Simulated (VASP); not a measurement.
Calculation: rev-vdW-DF2, VASP's PBE PAW potentials (set 64) (plane waves; VASP 6.6.1).

VASP ran on this input.

**KPOINTS**
```
k-points along high-symmetry lines
15
Line-mode
Reciprocal
  0.000000   0.000000   0.000000 ! GAMMA
  0.500000   0.000000   0.500000 ! X

  0.500000   0.000000   0.500000 ! X
  0.625000   0.250000   0.625000 ! U

  0.375000   0.375000   0.750000 ! K
  0.000000   0.000000   0.000000 ! GAMMA

  0.000000   0.000000   0.000000 ! GAMMA
  0.500000   0.500000   0.500000 ! L

  0.500000   0.500000   0.500000 ! L
  0.500000   0.250000   0.750000 ! W

  0.500000   0.250000   0.750000 ! W
  0.500000   0.000000   0.500000 ! X
```

### POSCAR
```
Be2C
2.1642860
  0.0000000000   1.0000000682   1.0000000682
  1.0000000682   0.0000000000   1.0000000682
  1.0000000682   1.0000000682   0.0000000000
Be C
2 1
Cart
  0.5000000341   0.5000000341   0.5000000341
  1.5000001022   1.5000001022   1.5000001022
  0.0000000000   0.0000000000   0.0000000000
```

### INCAR
```
! general
SYSTEM   = Be2C
PREC     = Accurate
ENCUT    = 520
LREAL    = F
LASPH    = T
ICHARG   = 11

! electronic loop
EDIFF    = 1E-7
NELM     = 100
ALGO     = Normal

! smearing
ISMEAR   = 0
SIGMA    = 0.05

! functional
GGA      = MK
LUSE_VDW = T
AGGAC    = 0.0
PARAM1   = 0.1234568
PARAM2   = 0.7114
ZAB_VDW  = -1.8867

! output
LWAVE    = F
LCHARG   = F
LORBIT   = 11
```

POTCAR, in this order: Be C (PBE.64 set). Program: vasp_std. Read from the step before: CHGCAR.

The resulting files:

OSZICAR:
```
       N       E                     dE             d eps       ncg     rms          rms(c)
DAV:   1     0.714593912762E+01    0.71459E+01   -0.40737E+03  1440   0.905E+02
DAV:   2    -0.136416285600E+02   -0.20788E+02   -0.19712E+02  2272   0.122E+02
DAV:   3    -0.140678005616E+02   -0.42617E+00   -0.33356E+00  1776   0.158E+01
DAV:   4    -0.140708869260E+02   -0.30864E-02   -0.30864E-02  2312   0.119E+00
DAV:   5    -0.140709004610E+02   -0.13535E-04   -0.13535E-04  1776   0.356E-02
DAV:   6    -0.140709005061E+02   -0.45142E-07   -0.45123E-07  2272   0.235E-03
   1 F= -.14070901E+02 E0= -.14070901E+02  d E =-.715969E-12
```

File OUTCAR:
```
 val. band max:        7.6956450191   @ k =   0.0000   0.0000   0.0000

 cond. band min:       8.9395476718   @ k =   0.5000   0.0000   0.5000



 k-point     1 :       0.0000    0.0000    0.0000
  band No.  band energies     occupation
      1      -7.2675      2.00000
      2       7.6956      2.00000
      3       7.6956      2.00000
      4       7.6956      2.00000
      5      11.8711      0.00000
      6      11.8711      0.00000
      7      11.8711      0.00000
      8      14.5502      0.00000

 k-point     2 :       0.0357    0.0000    0.0357
  band No.  band energies     occupation
      1      -7.2404      2.00000
      2       7.5483      2.00000
      3       7.5483      2.00000
      4       7.6004      2.00000
      5      11.8904      0.00000
      6      12.0451      0.00000
      7      12.0451      0.00000
      8      14.6063      0.00000

 k-point     3 :       0.0714    0.0000    0.0714
  band No.  band energies     occupation
      1      -7.1593      2.00000
      2       7.1688      2.00000
      3       7.1688      2.00000
      4       7.3308      2.00000
      5      11.9474      0.00000
      6      12.5037      0.00000
      7      12.5037      0.00000
      8      14.7185      0.00000

 k-point     4 :       0.1071    0.0000    0.1071
  band No.  band energies     occupation
      1      -7.0248      2.00000
      2       6.6683      2.00000
      3       6.6683      2.00000
      4       6.9239      2.00000
      5      12.0398      0.00000
      6      13.1333      0.00000
      7      13.1333      0.00000
      8      14.7075      0.00000

 k-point     5 :       0.1429    0.0000    0.1429
  band No.  band energies     occupation
      1      -6.8379      2.00000
      2       6.1264      2.00000
      3       6.1264      2.00000
      4       6.4189      2.00000
      5      12.1639      0.00000
      6      13.8521      0.00000
      7      13.8521      0.00000
      8      14.3393      0.00000
...
```

The density is held fixed in this step, so its total energy and stress have no physical meaning.

The compound is Be2C in the antifluorite structure. It was relaxed first.
